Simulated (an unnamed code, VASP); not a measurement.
## Cross-check of PtSe2 between VASP and the unnamed code

Aim: how closely do two programs agree when they are given the same cell, functional and k mesh? Of the first pair: The structure shown is the start of the unnamed-code relaxation below; VASP solves that cell, so the two are compared at the walk's first step.

Main program and level: unnamed code; plane waves, with VASP 6.6.1 beside it; r2SCAN with D3(BJ).

**1. Set-up**

It takes space group P-3m1 (No. 164, trigonal). Conventional cell: a = 3.850 Å, b = 3.850 Å, c = 5.080 Å, α = 90.00°, β = 90.00°, γ = 120.00°. Nearest to Se lie 3 Pt at 2.58 Å. Nearest to Pt lie 6 Se at 2.58 Å. Farther neighbours and most contacts between anions are not listed.

**2. The unnamed code: relaxation, r2SCAN with D3(BJ)**

The unnamed code runs on its default PAW (the set named soft_2) files.

The two programs are compared at the cell with which this relaxation starts, whose forces are those of its first step.

Contents of input.yaml:

```yaml
crystal:
  lattice:
    - [3.85, 0.0, 0.0]
    - [-1.925, 3.3341978046, 0.0]
    - [0.0, 0.0, 5.08]
  atoms:
    - { symbol: Se, position: [0.3333333333, 0.6666666667, 0.0] }
    - { symbol: Pt, position: [0.0, 0.0, 0.2559055118] }
    - { symbol: Se, position: [0.6666666667, 0.3333333333, 0.5118110236] }
kpoints:
  mp_grid: { grid: [8, 8, 6] }
scf:
  occupations: { method: fixed }
  max_iter: 120
hamiltonian:
  xc: r2scan
  dispersion: d3bj
output: {}
relax:
  f_tol: 0.01
  max_steps: 40
  cell: { fix: [a, b, angles] }
```

The run is started by

```sh
$ dft run input.yaml --threads 4 --pin off --max-ram 10240MiB --backend cpu --events-out ev --progress --plain --runs-dir out
```

Numbers of over 12 decimals in the logs are rounded to 6 here.

Output:

```text
Warning: the engine holds no damping parameters fitted to this dispersion correction and functional, so the run takes those fitted to r2scan beside the three-body term, which d3bj leaves out (hamiltonian.dispersion, under Limitations)
Engine: dft, x86_64-unknown-linux-gnu
Pseudopotentials: kind: paw
Pseudopotential: Se, paw, valence charge 16, recommended cutoff 500 eV (meta_gga), Se.paw
Pseudopotential: Pt, paw, valence charge 18, recommended cutoff 500 eV (meta_gga), Pt.paw
Functional definition: r2SCAN
  parameter k0 = 0.174
  parameter k1 = 0.065
  parameter a1 = 4.9479
  exchange = r2scan_x(k0 = k0, k1 = k1, a1 = a1)
  correlation = r2scan_c
Crystal: 3 atoms, lattice volume = 65.210 Å³
Basis set: ecut = 500 eV, 1633 PW (Γ), exchange–correlation on 120×120×160 points (64 copies of the dense FFT grid, shifted against one another)
Bands: 30, of which v1, the nominal top of the filled ones, is band 25 counted from 1 (24 counted from 0)
Symmetry: 12 space group operations
Space group: P-3m1 (ITA 164), of the structure as read, at distance tolerance 4.0e-5 Å
k-points: 50 of 384
Non-local potential: Se, projectors of the file, l = 0: 2, l = 1: 2, l = 2: 3, l = 3: 1
Non-local potential: Pt, projectors of the file, l = 0: 3, l = 1: 2, l = 2: 2, l = 3: 1
PAW form: soft (Blöchl's): semilocal exchange-correlation on the pseudo side does not see the compensation charge
PAW frozen core: Se, regenerated for the run's functional (the file was generated under x = pbe(κ = 0.804, μ = 0.219515), c = pbe(β = 0.066725))
PAW frozen core: Pt, regenerated for the run's functional (the file was generated under x = pbe(κ = 0.804, μ = 0.219515), c = pbe(β = 0.066725))
PAW one-centre angular grid: Se, 590 points (default); XC on 160 Gauss nodes
PAW one-centre angular grid: Pt, 590 points (default); XC on 160 Gauss nodes
Initial density: superposition of atomic densities (neutral atoms: chi_scale 0, normalization atom), corrected by the library's trained network
Initial wavefunctions: pseudopotential atomic-orbital guess
Functional: x = r2scan, c = r2scan; τ floored in thin density (d = 2e-4 eV/Å³)
SCF iter   1: F=—  HF=-23494.882459 eV  |F-HF|=—  |Δ(HF+E_count)|=         —  Δρ=6.34e-3  dr2=1.06e-2  dr2_τ=5.08e-2  ethr=1.77e-3  ⟨swp⟩=4.0  Hψ=4929  notcnv=0  defer=141
preconditioner: auto → Resta (q_TF=auto, 2.610 Å⁻¹)  ε∞=5.4  [insulator: Δε(μ)=0.033 eV  Ē_g=10.264 eV  n_scr=22 (ndim 8)  ℏωp=21.6 eV  f_vac=0.042  ε∞_Penn≈5.4]
SCF iter   2: F=—  HF=-23494.910856 eV  |F-HF|=—  |Δ(HF+E_count)|=   2.84e-2  Δρ=3.93e-3  dr2=4.39e-3  dr2_τ=3.29e-4  ethr=2.13e-5  ⟨swp⟩=2.0  Hψ=3114  notcnv=0  defer=150
SCF iter   3: F=—  HF=-23494.911766 eV  |F-HF|=—  |Δ(HF+E_count)|=   9.10e-4  Δρ=9.74e-4  dr2=4.72e-4  dr2_τ=3.41e-5  ethr=8.79e-6  ⟨swp⟩=2.2  Hψ=1810  notcnv=0  defer=150
SCF iter   4: F=—  HF=-23494.911861 eV  |F-HF|=—  |Δ(HF+E_count)|=   9.48e-5  Δρ=2.45e-4  dr2=4.11e-5  dr2_τ=7.35e-6  ethr=9.44e-7  ⟨swp⟩=2.0  Hψ=2100  notcnv=0  defer=150
SCF iter   5: F=—  HF=-23494.911873 eV  |F-HF|=—  |Δ(HF+E_count)|=   1.25e-5  Δρ=1.49e-4  dr2=1.83e-5  dr2_τ=2.34e-6  ethr=8.23e-8  ⟨swp⟩=2.0  Hψ=1992  notcnv=0  defer=50
SCF iter   6: F=—  HF=-23494.911872 eV  |F-HF|=—  |Δ(HF+E_count)|=   1.40e-6  Δρ=3.45e-5  dr2=8.09e-7  dr2_τ=5.28e-8  ethr=3.65e-8  ⟨swp⟩=2.9  Hψ=2520  notcnv=0  defer=50
SCF iter   7: F=-23494.911872 eV  HF=-23494.911872 eV  |F-HF|=9.43e-9  |Δ(HF+E_count)|=   2.16e-7  Δρ=1.02e-5  dr2=6.10e-8  dr2_τ=6.64e-9  ethr=2.00e-10  ⟨swp⟩=3.0  Hψ=6137  notcnv=0
SCF 1 converged in 7 iterations: F = -23494.911872 eV  dr2 = 6.10e-8
  greatest PAW one-centre occupation: 1.000 electrons in one spin orbital (limit 2), on the Pt atom at site 1 (counted from 0), in its partial waves of l = 0
relax step   1: F+E_penalty+E_count = -23494.91187230 eV  Δ(F+E_penalty+E_count) = +0.000e0 eV  max|allowed force component| = 6.703e-1 eV/Å  Δτ_max = 0.0000 Å  P = -7.431 GPa  Ω = 65.210 Å³  fix = [a, b, alpha, beta, gamma]  reactions: a -8.813, b -8.813 GPa  (7 SCF iters, dr2 threshold 1.00e-7 eV, accepted)
[...]
relax step   4: F+E_penalty+E_count = -23494.96021337 eV  Δ(F+E_penalty+E_count) = -1.720e-3 eV  max|allowed force component| = 7.185e-3 eV/Å  Δτ_max = 0.0077 Å  P = -3.823 GPa  Ω = 63.326 Å³  energy of the carried Pulay correction = +2.543e-4 eV  fix = [a, b, alpha, beta, gamma]  reactions: a -5.701, b -5.701 GPa  (5 SCF iters, dr2 threshold 3.00e-7 eV, accepted)
[...]
relax step   5: F+E_penalty+E_count = -23494.96030389 eV  Δ(F+E_penalty+E_count) = -9.052e-5 eV  max|allowed force component| = 1.843e-3 eV/Å  Δτ_max = 0.0038 Å  P = -3.757 GPa  Ω = 63.128 Å³  energy of the carried Pulay correction = +2.813e-4 eV  fix = [a, b, alpha, beta, gamma]  reactions: a -5.644, b -5.644 GPa  (6 SCF iters, dr2 threshold 1.09e-8 eV, accepted)
[...]
relax step   6: F+E_penalty+E_count = -23494.96007491 eV  Δ(F+E_penalty+E_count) = +2.290e-4 eV  max|allowed force component| = 1.835e-3 eV/Å  Δτ_max = 0.0000 Å  P = -3.759 GPa  Ω = 63.128 Å³  fix = [a, b, alpha, beta, gamma]  reactions: a -5.643, b -5.643 GPa  stress off target by 1.10e-2 GPa on what of the cell is left free  SCF on the basis re-selected at this cell (its energy is not comparable with the rows above)  (5 SCF iters)
basis re-selected at this cell: Δ(F+E_penalty+E_count) = +2.290e-4 eV, ΔP = -0.002 GPa vs the last step (what re-selecting the basis moved, of the pressure what is left beyond the Pulay correction that the steps carried, after the strain that the cell walked since its last selection, with what the two solves' SCF thresholds leave and, on support functions, any second-order correction that the steps lacked; it is no measure of the basis error at this ecutwfc). The dense FFT grid was sized anew with the basis: this SCF ran on 30×30×36 points, the steps before it on 30×30×40, so part of this shift can come from that change (see relax.cell in the input reference). [rest of the remark cut]
SCF converged after 5 iterations
Free energy (F): -23494.960075 eV
Harris-Foulkes:  -23494.960075 eV  (|F-HF|=1.82e-11)
Internal energy: -23494.960075 eV  (E = F + TS)
E sigma→0 (E₀):  -23494.960075 eV
Fermi energy:    12.855151 eV
--- Per-component energies (eV) ---
  E_band       = -1036.323443
  E_kinetic    = 872.302882
  E_local      = -6818.170853  (includes V_loc(G=0)·N_el)
  E_nonlocal   = -987.370939
  E_hartree    = 3150.054702
  E_xc         = -445.954674
  E_vxc        = -548.227326  (∫ρ·V_xc dr)
  E_paw        = -13331.313446  (= ΣΔE_a)
  E_vpaw       = 113.050249  (= ΣTr[D̂ρ^β])
  E_aug_tail   = -0.000264  (compensation charges beyond the density's cutoff)
  E_vtau       = 31.983421  (kinetic-family band-sum trace: ∫τ·v_τ [+ j·A + Jᵃ·Aᵃ] dr)
  E_ewald      = -5930.099291
  E_disp       = -0.647158  (pairwise vdW)
  E_core_change = -3.761035  (= ΣΔE_core)
  E_smearing   = -0.000000  (= −TS)
  E_closure    = 0.000000  (closes the sum)
  Σ components = -23494.960075   (vs F -23494.960075, Δ=0.00e0)
--- Forces (eV/Å), atoms counted from 1 ---
  atom   1  Se     0.00000000     0.00000000    -0.00183461
  atom   2  Pt     0.00000000     0.00000000     0.00000000
  atom   3  Se     0.00000000    -0.00000000     0.00183461
  max |Σ_I F_I| component: 2.17e-19 eV/Å
--- Stress (GPa, compression-positive) ---
       -5.643404       0.000000       0.000000
        0.000000      -5.643404      -0.000000
       -0.000000      -0.000000       0.011040
  P = ⅓ Tr σ = -3.7586 GPa (-37.586 kbar)
--- Band table (eV; the first three rows and the last of 50) ---
  k-point 0: bands = [... 21 lower, 9.8575, 11.0965, 11.0965, 12.8552, 13.6337, 13.6337, 16.2126, 16.6014, ... 1 higher]
  k-point 1: bands = [... 21 lower, 9.8456, 10.9552, 10.9552, 12.2030, 13.8656, 13.8656, 16.4895, 17.1941, ... 1 higher]
  k-point 2: bands = [... 21 lower, 9.7591, 10.7077, 10.7077, 11.0888, 14.3259, 14.3259, 17.1826, 18.1772, ... 1 higher]
  k-point 49: bands = [... 21 lower, 8.5466, 8.7035, 9.7739, 9.8067, 14.2751, 14.4154, 18.5071, 19.5429, ... 1 higher]
--- Relaxed structure (5 steps of the walk, 4 accepted, 1 SCFs on fresh bases) ---
  F+E_penalty+E_count = -23494.96007491 eV   max|allowed force component| = 1.835e-3 eV/Å   (the final SCF, on the basis selected at the relaxed cell)
  cell:  # Å, volume = 63.1283 Å³
    - [3.850000, 0, 0]
    - [-1.925000, 3.334198, 0]
    - [0, 0, 4.917817]
  atoms:
    - { symbol: Se, position: [0.333333, 0.666667, 0.00519101] }
    - { symbol: Pt, position: [0, 0, 0.2559055118] }
    - { symbol: Se, position: [0.666667, 0.333333, 0.506620] }
```

The job ended after 17 s (4 threads of Intel Xeon at 2.80GHz (Skylake/Cascade Lake), shared host; peak memory 0.69 GiB).

**3. VASP: single point, r2SCAN with D3(BJ), start cell, pair 1**

The same cell, functional and mesh now go to VASP, with its own data sets.

Lines of VASP's logs that name or quote its potential files are left out.

Contents of INCAR:

```
SYSTEM = PtSe2
PREC = Accurate
ENCUT = 440
EDIFF = 1E-06
NELM = 120
ISMEAR = 0
SIGMA = 0.01
LREAL = .FALSE.
ALGO = Normal
METAGGA = R2SCAN
IVDW = 12
VDW_S6 = 1
VDW_S8 = 0.78981345
VDW_A1 = 0.49484001
VDW_A2 = 5.73083694
LASPH = .TRUE.
NBANDS = 17
LORBIT = 11
LWAVE = .FALSE.
LCHARG = .FALSE.
ISIF = 2
GGA_COMPAT = .FALSE.
LMIXTAU = .TRUE.
KPAR = 2
```

Contents of POSCAR:

```
PtSe2
1.0
    3.8500000000      0.0000000000      0.0000000000
   -1.9250000000      3.3341980000      0.0000000000
    0.0000000000      0.0000000000      5.0800000000
Se Pt
2 1
Direct
    0.3333333833      0.6666667666      0.0000000000
    0.6666666167      0.3333332334      0.5118110236
    0.0000000000      0.0000000000      0.2559055118
```

Contents of KPOINTS:

```
Automatic mesh
0
Gamma
8 8 6
0 0 0
```

PAW data sets: Se and Pt (PBE family, release 64).

The run is started by

```sh
$ mpirun -np 2 vasp_std
```

Output:

```text
[banner, memory and clock lines left out]
running    2 mpi-ranks, on    1 nodes
 distrk:  each k-point on    1 cores,    2 groups
 distr:  one band on    1 cores,    1 groups

 POSCAR found type information on POSCAR SePt
 POSCAR found :  2 types and       3 ions
|                                                                             |
|               ----> ADVICE to this user running VASP <----                  |
|                                                                             |
|     You enforced a specific xc type in the INCAR file but a different       |
|     [... a line on the potential file left out ...]
|     I HOPE YOU KNOW WHAT YOU ARE DOING!                                     |
|                                                                             |

 LDA part: xc-table for (None), standard interpolation
 POSCAR, INCAR and KPOINTS ok, starting setup
 FFT: planning ... GRIDC
 FFT: planning ... GRID_SOFT
 FFT: planning ... GRID
 WAVECAR not read
 entering main loop
       N       E                     dE             d eps       ncg     rms          rms(c)
DAV:   1     0.261897294820E+02    0.26190E+02   -0.93733E+03  1700   0.102E+03
DAV:   2    -0.834354919290E+02   -0.10963E+03   -0.10687E+03  2176   0.203E+02
DAV:   3    -0.875929987509E+02   -0.41575E+01   -0.41327E+01  2000   0.413E+01
DAV:   4    -0.876211454916E+02   -0.28147E-01   -0.28134E-01  2243   0.370E+00
DAV:   5    -0.876214651045E+02   -0.31961E-03   -0.31961E-03  2147   0.367E-01    0.113E+01
DAV:   6    -0.824894618209E+02    0.51320E+01   -0.85327E+00  1772   0.271E+01    0.923E+00
DAV:   7    -0.811448410796E+02    0.13446E+01   -0.15493E+00  1705   0.124E+01    0.406E+00
DAV:   8    -0.812908320475E+02   -0.14599E+00   -0.41972E-01  1750   0.430E+00    0.116E+00
DAV:   9    -0.813681945236E+02   -0.77362E-01   -0.86092E-02  1762   0.263E+00    0.287E-01
DAV:  10    -0.813701320078E+02   -0.19375E-02   -0.13612E-02  1969   0.894E-01    0.148E-01
DAV:  11    -0.813728944029E+02   -0.27624E-02   -0.25391E-03  1977   0.376E-01    0.765E-02
DAV:  12    -0.813726855419E+02    0.20886E-03   -0.87745E-04  1778   0.271E-01    0.618E-02
DAV:  13    -0.813731217271E+02   -0.43619E-03   -0.27551E-04  1761   0.178E-01    0.146E-02
DAV:  14    -0.813731620212E+02   -0.40294E-04   -0.48081E-05  1967   0.518E-02    0.532E-03
DAV:  15    -0.813731710109E+02   -0.89897E-05   -0.54657E-06  1797   0.257E-02    0.176E-03
DAV:  16    -0.813731710210E+02   -0.10085E-07   -0.10090E-06  1474   0.858E-03
   1 F= -.81998705E+02 E0= -.81998621E+02  d E =-.167919E-03
```

[end of part 1 of 2]

[Lines on the potential files, build, host, timing and source positions are cut from VASP's logs without a mark.]

[Logs are printed without paths, hosts, clocks, repeated set-up lines and the standing remarks that a program may print on its own settings, such as how far it seeks lower states.]

[Hosts, paths, dates, database ids (printed as entryN), source tags and the programs' standing remarks are cut or masked in the printed files.]

[VASP runs that did not converge can be left out without a line of their own.]
